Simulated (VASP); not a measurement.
Level of theory: AM05 GGA, VASP's PBE PAW potentials (set 64) (plane waves; VASP).

A VASP calculation is set up with these files.

KPOINTS:
```
Automatic mesh
0
Gamma
9 9 9
0 0 0
```

**POSCAR**
```
MgSe
2.7279180
  0.0000000000   1.0000000393   1.0000000393
  1.0000000393   0.0000000000   1.0000000393
  1.0000000393   1.0000000393   0.0000000000
Mg Se
1 1
Cart
  1.0000000393   1.0000000393   0.0000000000
  1.0000000393   1.0000000393   1.0000000393
```

**INCAR**
```
# general
SYSTEM =MgSe
PREC   =Accurate
ENCUT  =520
LREAL  =.False.
LASPH  =.True.

# electronic loop
EDIFF  =1E-7
NELM   =100
ALGO   =Normal
LMAXMIX=4

# smearing
ISMEAR =-5

# functional
GGA    =AM

# ions
ISIF   =2

# output
LWAVE  =.False.
LCHARG =.True.
LORBIT =11
NEDOS  =601
```

POTCAR, in this order: Mg Se (PBE.64 set). Program: vasp_std.

The run wrote:

### OSZICAR
```
       N       E                     dE             d eps       ncg     rms          rms(c)
DAV:   1     0.226554331078E+02    0.22655E+02   -0.34947E+03   584   0.799E+02
DAV:   2    -0.695110746690E+01   -0.29607E+02   -0.29190E+02   712   0.962E+01
DAV:   3    -0.796659357841E+01   -0.10155E+01   -0.10155E+01   664   0.248E+01
DAV:   4    -0.797034971854E+01   -0.37561E-02   -0.37561E-02   904   0.177E+00
DAV:   5    -0.797035580573E+01   -0.60872E-05   -0.60872E-05   640   0.461E-02    0.290E+00
DAV:   6    -0.771701383977E+01    0.25334E+00   -0.51042E-01   600   0.336E+00    0.183E+00
DAV:   7    -0.767133141336E+01    0.45682E-01   -0.21680E-01   712   0.235E+00    0.884E-01
DAV:   8    -0.767005901907E+01    0.12724E-02   -0.86626E-03   616   0.688E-01    0.184E-01
DAV:   9    -0.767003098931E+01    0.28030E-04   -0.11861E-04   800   0.865E-02    0.106E-01
DAV:  10    -0.767004855698E+01   -0.17568E-04   -0.12413E-04   696   0.663E-02    0.254E-02
DAV:  11    -0.767004510695E+01    0.34500E-05   -0.18789E-05   672   0.214E-02    0.785E-03
DAV:  12    -0.767004534546E+01   -0.23851E-06   -0.12128E-06   760   0.702E-03    0.181E-03
DAV:  13    -0.767004529876E+01    0.46696E-07   -0.28071E-08   400   0.125E-03
   1 F= -.76700453E+01 E0= -.76700453E+01  d E =0.000000E+00
```

**OUTCAR**
```
------------------------ aborting loop because EDIFF is reached ----------------------------------------
  FORCE on cell =-STRESS in cart. coord.  units (eV):
  Direction    XX          YY          ZZ          XY          YZ          ZX
  --------------------------------------------------------------------------------------
  Total        0.0039672      0.0039672      0.0039672     -0.0000000      0.0000000     -0.0000000
  in kB        0.1565551      0.1565551      0.1565551     -0.0000000      0.0000000     -0.0000000
  external PRESSURE =       0.1565551 kB  Pullay stress =       0.0000000 kB
  volume of cell :       40.60
      direct lattice vectors                 reciprocal lattice vectors
     0.000000000  2.727918107  2.727918107    -0.183289960  0.183289960  0.183289960
     2.727918107  0.000000000  2.727918107     0.183289960 -0.183289960  0.183289960
     2.727918107  2.727918107  0.000000000     0.183289960  0.183289960 -0.183289960
 POSITION                                       TOTAL-FORCE (eV/Angst)
 -----------------------------------------------------------------------------------
      0.00000      0.00000      0.00000        -0.000000     -0.000000      0.000000
      2.72792      2.72792      2.72792         0.000000      0.000000      0.000000
 -----------------------------------------------------------------------------------
    total drift:                               -0.000000     -0.000000      0.000000
  FREE ENERGIE OF THE ION-ELECTRON SYSTEM (eV)
  ---------------------------------------------------
  free  energy   TOTEN  =        -7.6700452988 eV

  energy  without entropy=       -7.6700452988  energy(sigma->0) =       -7.67004530

 total charge

# of ion       s       p       d       tot
------------------------------------------
    1        0.140   0.121   0.034   0.295
    2        1.435   2.496   0.012   3.943
--------------------------------------------------
tot          1.575   2.617   0.046   4.238
```
(Selected blocks of OUTCAR.)

The compound is MgSe in the rock salt structure. It was relaxed first.
